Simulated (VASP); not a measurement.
Calculation: LDA (Ceperley-Alder, Perdew-Zunger), VASP's LDA PAW potentials (set 64) (plane waves; VASP).

VASP input:

### POSCAR
```
SrTe
1
    0.0000000000     3.2673162295     3.2673162295
    3.2673162295     0.0000000000     3.2673162295
    3.2673162295     3.2673162295     0.0000000000
Sr Te
1 1
Direct
  0.0000000000   0.0000000000   0.0000000000
  0.5000000000   0.5000000000   0.5000000000
```

File KPOINTS:
```
k-points along high-symmetry lines
15
Line-mode
Reciprocal
  0.000000   0.000000   0.000000 ! GAMMA
  0.500000   0.000000   0.500000 ! X

  0.500000   0.000000   0.500000 ! X
  0.625000   0.250000   0.625000 ! U

  0.375000   0.375000   0.750000 ! K
  0.000000   0.000000   0.000000 ! GAMMA

  0.000000   0.000000   0.000000 ! GAMMA
  0.500000   0.500000   0.500000 ! L

  0.500000   0.500000   0.500000 ! L
  0.500000   0.250000   0.750000 ! W

  0.500000   0.250000   0.750000 ! W
  0.500000   0.000000   0.500000 ! X
```

INCAR:
```
SYSTEM = SrTe
PREC = Accurate
ENCUT = 400
EDIFF = 1E-7
NELM = 100
ALGO = Normal
LREAL = .FALSE.
LASPH = .TRUE.
ISMEAR = 0
SIGMA = 0.05
LMAXMIX = 4
LWAVE = .FALSE.
LCHARG = .FALSE.
LORBIT = 11
ICHARG = 11
```

POTCAR, in this order: Sr_sv Te (LDA.64 set). Program: vasp_std. Read from the step before: CHGCAR.

The run wrote:

**OSZICAR**
```
       N       E                     dE             d eps       ncg     rms          rms(c)
DAV:   1     0.620219641339E+02    0.62022E+02   -0.61037E+03  2160   0.944E+02
DAV:   2    -0.394033710511E+01   -0.65962E+02   -0.61574E+02  2596   0.191E+02
DAV:   3    -0.783623205805E+01   -0.38959E+01   -0.38367E+01  3144   0.409E+01
DAV:   4    -0.797378458359E+01   -0.13755E+00   -0.13729E+00  3128   0.758E+00
DAV:   5    -0.797626489689E+01   -0.24803E-02   -0.24801E-02  2980   0.944E-01
DAV:   6    -0.797630168248E+01   -0.36786E-04   -0.36785E-04  3052   0.110E-01
DAV:   7    -0.797630212244E+01   -0.43996E-06   -0.44017E-06  3052   0.121E-02
DAV:   8    -0.797630213021E+01   -0.77769E-08   -0.77688E-08  2212   0.155E-03
   1 F= -.79763021E+01 E0= -.79763021E+01  d E =-.344423E-22
```

**OUTCAR**
```
 val. band max:        3.1255161127   @ k =   0.0000   0.0000   0.0000

 cond. band min:       4.5397232071   @ k =   0.5000   0.0000   0.5000



 k-point     1 :       0.0000    0.0000    0.0000
  band No.  band energies     occupation
      1     -31.2400      2.00000
      2     -13.3490      2.00000
      3     -13.3490      2.00000
      4     -13.3490      2.00000
      5      -7.1036      2.00000
      6       3.1255      2.00000
      7       3.1255      2.00000
      8       3.1255      2.00000
      9       6.0224      0.00000
     10       6.2054      0.00000
     11       6.2054      0.00000
     12       6.2054      0.00000

 k-point     2 :       0.0357    0.0000    0.0357
  band No.  band energies     occupation
      1     -31.2399      2.00000
      2     -13.3512      2.00000
      3     -13.3496      2.00000
      4     -13.3496      2.00000
      5      -7.0921      2.00000
      6       3.0017      2.00000
      7       3.1033      2.00000
      8       3.1033      2.00000
      9       6.1128      0.00000
     10       6.1697      0.00000
     11       6.2593      0.00000
     12       6.2593      0.00000

 k-point     3 :       0.0714    0.0000    0.0714
  band No.  band energies     occupation
      1     -31.2396      2.00000
      2     -13.3576      2.00000
      3     -13.3513      2.00000
      4     -13.3513      2.00000
      5      -7.0588      2.00000
      6       2.6959      2.00000
      7       3.0421      2.00000
      8       3.0421      2.00000
      9       6.0695      0.00000
     10       6.2903      0.00000
     11       6.4149      0.00000
     12       6.4149      0.00000

 k-point     4 :       0.1071    0.0000    0.1071
  band No.  band energies     occupation
      1     -31.2391      2.00000
      2     -13.3676      2.00000
      3     -13.3540      2.00000
      4     -13.3540      2.00000
      5      -7.0069      2.00000
      6       2.3172      2.00000
      7       2.9544      2.00000
...
```

The density is held fixed in this step, so its total energy and stress have no physical meaning. Unless said otherwise, spin-orbit coupling is left out, though it shifts the bands of the heavy elements here.

The compound is SrTe in the rock salt structure. It was relaxed first, which changed the volume by -6 %.
